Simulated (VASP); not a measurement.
Method: vdW-DF-cx, VASP's PBE PAW potentials (set 64) (plane waves; VASP 6.6.1).

VASP input:

POSCAR:
```
InSb
1
    0.0000000000     3.2698411334     3.2698411334
    3.2698411334     0.0000000000     3.2698411334
    3.2698411334     3.2698411334     0.0000000000
In Sb
1 1
Direct
  0.0000000000   0.0000000000   0.0000000000
  0.2500000000   0.2500000000   0.2500000000
```

KPOINTS:
```
k-points along high-symmetry lines
15
Line-mode
Reciprocal
  0.000000   0.000000   0.000000 ! GAMMA
 -0.500000  -0.500000   0.000000 ! X

 -0.500000  -0.500000   0.000000 ! X
 -0.375000  -0.375000   0.250000 ! U

 -0.375000  -0.000000   0.375000 ! K
  0.000000   0.000000   0.000000 ! GAMMA

  0.000000   0.000000   0.000000 ! GAMMA
  0.000000   0.000000   0.500000 ! L

  0.000000   0.000000   0.500000 ! L
 -0.500000  -0.250000   0.250000 ! W

 -0.500000  -0.250000   0.250000 ! W
 -0.500000  -0.500000   0.000000 ! X
```

### INCAR
```
SYSTEM = InSb
PREC = Accurate; ENCUT = 520; LREAL = .False.
LASPH = .True.; ICHARG = 11
EDIFF = 1E-7; NELM = 100; ALGO = Normal
LMAXMIX = 4
ISMEAR = 0; SIGMA = 0.05
GGA = CX; LUSE_VDW = .True.; AGGAC = 0.0
LWAVE = .False.; LCHARG = .False.; LORBIT = 11
```

POTCAR, in this order: In_d Sb (PBE.64 set). Program: vasp_std. Read from the step before: CHGCAR.

What VASP printed:

### OSZICAR
```
       N       E                     dE             d eps       ncg     rms          rms(c)
DAV:   1     0.116626784002E+03    0.11663E+03   -0.81234E+03  2348   0.135E+03
DAV:   2     0.699131214029E+01   -0.10964E+03   -0.10710E+03  2460   0.308E+02
DAV:   3    -0.532679842398E+00   -0.75240E+01   -0.74167E+01  3050   0.876E+01
DAV:   4    -0.743103305102E+00   -0.21042E+00   -0.20953E+00  2901   0.170E+01
DAV:   5    -0.751357782400E+00   -0.82545E-02   -0.82536E-02  3373   0.274E+00
DAV:   6    -0.751508740703E+00   -0.15096E-03   -0.15096E-03  2962   0.368E-01
DAV:   7    -0.751515059226E+00   -0.63185E-05   -0.63183E-05  3427   0.671E-02
DAV:   8    -0.751515151255E+00   -0.92029E-07   -0.92143E-07  2906   0.880E-03
   1 F= -.75151515E+00 E0= -.74998549E+00  d E =-.305933E-02
```

**OUTCAR**
```
 val. band max:        4.7078948351   @ k =   0.0000   0.0000   0.0000

 cond. band min:       4.9402737154   @ k =   0.0000   0.0000   0.0357



 k-point     1 :       0.0000    0.0000    0.0000
  band No.  band energies     occupation
      1      -9.8106      2.00000
      2      -9.8106      2.00000
      3      -9.8106      2.00000
      4      -9.7319      2.00000
      5      -9.7319      2.00000
      6      -5.8652      2.00000
      7       4.2679      2.00000
      8       4.7079      1.45067
      9       4.7079      1.45067
     10       4.7079      1.45066
     11       7.6328      0.00000
     12       7.6328      0.00000
     13       7.6328      0.00000

 k-point     2 :      -0.0357   -0.0357    0.0000
  band No.  band energies     occupation
      1      -9.8116      2.00000
      2      -9.8101      2.00000
      3      -9.8101      2.00000
      4      -9.7321      2.00000
      5      -9.7318      2.00000
      6      -5.8502      2.00000
      7       3.9310      2.00000
      8       4.6521      1.97057
      9       4.6521      1.97057
     10       5.0392      0.00000
     11       7.5735      0.00000
     12       7.7074      0.00000
     13       7.7074      0.00000

 k-point     3 :      -0.0714   -0.0714    0.0000
  band No.  band energies     occupation
      1      -9.8146      2.00000
      2      -9.8086      2.00000
      3      -9.8086      2.00000
      4      -9.7326      2.00000
      5      -9.7315      2.00000
      6      -5.8054      2.00000
      7       3.4418      2.00000
      8       4.5007      2.00000
      9       4.5007      2.00000
     10       5.5067      0.00000
     11       7.4210      0.00000
     12       7.9150      0.00000
     13       7.9150      0.00000

 k-point     4 :      -0.1071   -0.1071    0.0000
  band No.  band energies     occupation
      1      -9.8193      2.00000
      2      -9.8063      2.00000
      3      -9.8063      2.00000
      4      -9.7334      2.00000
...
```

The density is held fixed in this step, so its total energy and stress have no physical meaning. Unless said otherwise, spin-orbit coupling is left out, though it shifts the bands of the heavy elements here.

The compound is InSb in the zinc blende structure. It was relaxed first. The band edges printed in OUTCAR don't enclose a gap: bands 8 to 10 meet at Γ at 4.7079 eV and are partly filled there, so the gap is zero at this level. The single level below them at Γ (band 7, 4.2679 eV) is the s-like one that should be the conduction band minimum, so the band order is inverted.
